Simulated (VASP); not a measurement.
VASP runs on WSi2 (MoSi2 type) share one base input (PBE GGA, plane waves, VASP's PBE PAW potentials (set 64)) and change the settings named in each case.

### KPOINTS
```
Automatic mesh
0
gamma
  11 11 11
```

File POSCAR:
```
WSi2
1
   -1.6050000000     1.6050000000     3.9150000000
    1.6050000000    -1.6050000000     3.9150000000
    1.6050000000     1.6050000000    -3.9150000000
Si W
2 1
Direct
  0.6650000000   0.6650000000   0.0000000000
  0.3350000000   0.3350000000   0.0000000000
  0.0000000000   0.0000000000   0.0000000000
```

INCAR:
```
# general
SYSTEM  = WSi2
PREC    = Accurate
ENCUT   = 550   # plane-wave cut-off (eV)
LREAL   = .FALSE.   # projection in real space or not
LASPH   = .TRUE.   # aspherical one-centre terms

# electronic loop
EDIFF   = 1E-7   # SCF stop (eV)
NELM    = 100
ALGO    = Normal
LMAXMIX = 6

# smearing
ISMEAR  = 1   # Methfessel-Paxton
SIGMA   = 0.1   # width (eV)

# functional
GGA     = PE   # PBE

# ions
ISIF    = 2   # forces and stress, cell fixed

# output
LWAVE   = .FALSE.
LCHARG  = .FALSE.
```

POTCAR, in this order: Si W_sv (PBE.64 set). Program: vasp_std.

| change | P (GPa) | electronic steps |
|---|---|---|
| base run | 3.97 | 14 |
| NBANDS = 12, NEDOS = 601 | 3.97 | 14 |
| NBANDS = 13, NEDOS = 601 | 3.97 | 14 |
| NBANDS = 15, NEDOS = 601 | 3.97 | 14 |
| NBANDS = 19, NEDOS = 601 | 3.97 | 14 |
| NBANDS = 27, NEDOS = 601 | 3.95 | 12 |
| NBANDS = 43, NEDOS = 601 | 3.97 | 14 |
| NBANDS = 75, NEDOS = 601 | 3.97 | 14 |
| NBANDS = 139, NEDOS = 601 | 3.97 | 14 |

The compound is WSi2 in the MoSi2 type structure. The cell was not relaxed at this level. The NBANDS values are those asked for; VASP can raise them to suit the parallel layout, so neighbouring small values may be the same calculation. The slightly lower pressure at NBANDS = 27 comes with fewer electronic steps and is no trend with the number of bands: larger values give 3.97 GPa again.
